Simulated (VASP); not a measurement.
Data:

```xyz
4
Lattice="1.2712 -2.2018 0.0000 1.2712 2.2018 0.0000 0.0000 0.0000 4.2050" Properties=species:S:1:pos:R:3 pbc="T T T"
B      1.2712    -0.7339     2.1036
B      1.2712     0.7339     0.0010
N      1.2712    -0.7339     3.6783
N      1.2712     0.7339     1.5758
```

Method: PBEsol GGA, VASP's PBE PAW potentials (set 64) (plane waves; VASP). Numerical set-up: 600 eV cut-off, 18×18×8 Γ-centred mesh, Gaussian smearing of 0.050 eV, potentials B N.

Each row applies one change to this cell, which was relaxed at other settings and keeps the small stress of the first row; at a fixed cut-off the stress holds a Pulay part, so it need not integrate to ΔE exactly. Stress is in GPa, positive when the cell is compressed; gaps are those on the k-mesh, and 0.00 means metallic.

```json
[
 {"change": "none", "ΔE (meV/atom)": "0.0", "σxx": "-0.31", "σyy": "-0.31", "σzz": "-0.23", "largest shear component, with its sign (GPa)": "0.00", "gap (eV)": "4.95"},
 {"change": "uniaxial strain of +0.5 % along z with the ions relaxed", "ΔE (meV/atom)": "0.4", "σxx": "-0.62", "σyy": "-0.62", "σzz": "-5.38", "largest shear component, with its sign (GPa)": "0.00", "gap (eV)": "4.94"},
 {"change": "uniaxial strain of -0.5 % along z with the ions relaxed", "ΔE (meV/atom)": "0.5", "σxx": "0.00", "σyy": "0.00", "σzz": "5.13", "largest shear component, with its sign (GPa)": "0.00", "gap (eV)": "4.96"},
 {"change": "uniaxial strain of +1.0 % along z with the ions relaxed", "ΔE (meV/atom)": "1.8", "σxx": "-0.91", "σyy": "-0.91", "σzz": "-10.35", "largest shear component, with its sign (GPa)": "0.00", "gap (eV)": "4.93"},
 {"change": "uniaxial strain of -1.0 % along z with the ions relaxed", "ΔE (meV/atom)": "2.1", "σxx": "0.34", "σyy": "0.34", "σzz": "10.66", "largest shear component, with its sign (GPa)": "0.00", "gap (eV)": "4.98"},
 {"change": "uniaxial strain of +1.5 % along z with the ions relaxed", "ΔE (meV/atom)": "…", "σxx": "…", "σyy": "…", "σzz": "…", "largest shear component, with its sign (GPa)": "…", "gap (eV)": "…"},
 {"change": "uniaxial strain of -1.5 % along z with the ions relaxed", "ΔE (meV/atom)": "…", "σxx": "…", "σyy": "…", "σzz": "…", "largest shear component, with its sign (GPa)": "…", "gap (eV)": "…"},
 {"change": "uniaxial strain of +2.0 % along z with the ions relaxed", "ΔE (meV/atom)": "7.2", "σxx": "-1.44", "σyy": "-1.44", "σzz": "-19.73", "largest shear component, with its sign (GPa)": "0.00", "gap (eV)": "4.92"},
 {"change": "uniaxial strain of -2.0 % along z with the ions relaxed", "ΔE (meV/atom)": "8.3", "σxx": "1.07", "σyy": "1.07", "σzz": "22.25", "largest shear component, with its sign (GPa)": "0.00", "gap (eV)": "5.03"},
 {"change": "uniaxial strain of +2.5 % along z with the ions relaxed", "ΔE (meV/atom)": "11.1", "σxx": "-1.69", "σyy": "-1.69", "σzz": "-24.13", "largest shear component, with its sign (GPa)": "0.00", "gap (eV)": "4.92"},
 {"change": "uniaxial strain of -2.5 % along z with the ions relaxed", "ΔE (meV/atom)": "13.0", "σxx": "1.47", "σyy": "1.47", "σzz": "28.32", "largest shear component, with its sign (GPa)": "0.00", "gap (eV)": "5.05"},
 {"change": "uniaxial strain of +3.0 % along z with the ions relaxed", "ΔE (meV/atom)": "15.8", "σxx": "-1.92", "σyy": "-1.92", "σzz": "-28.33", "largest shear component, with its sign (GPa)": "0.00", "gap (eV)": "4.93"},
 {"change": "uniaxial strain of -3.0 % along z with the ions relaxed", "ΔE (meV/atom)": "18.9", "σxx": "1.89", "σyy": "1.89", "σzz": "34.57", "largest shear component, with its sign (GPa)": "0.00", "gap (eV)": "5.08"}
]
```

Q: Fill in the missing entries.

A: 
- uniaxial strain of -1.5 % along z with the ions relaxed, ΔE (meV/atom): 4.7
- uniaxial strain of -1.5 % along z with the ions relaxed, σxx: 0.70
- uniaxial strain of -1.5 % along z with the ions relaxed, σyy: 0.70
- uniaxial strain of -1.5 % along z with the ions relaxed, σzz: 16.36
- uniaxial strain of -1.5 % along z with the ions relaxed, largest shear component, with its sign (GPa): 0.00
- uniaxial strain of -1.5 % along z with the ions relaxed, gap (eV): 5.00
- uniaxial strain of +1.5 % along z with the ions relaxed, ΔE (meV/atom): 4.0
- uniaxial strain of +1.5 % along z with the ions relaxed, σxx: -1.17
- uniaxial strain of +1.5 % along z with the ions relaxed, σyy: -1.17
- uniaxial strain of +1.5 % along z with the ions relaxed, σzz: -15.14
- uniaxial strain of +1.5 % along z with the ions relaxed, largest shear component, with its sign (GPa): 0.00
- uniaxial strain of +1.5 % along z with the ions relaxed, gap (eV): 4.92

Failed runs are left out, and for metals the shear rows, which the mesh's noise covers.

The compound is BN in the wurtzite structure, a metastable high-pressure form.
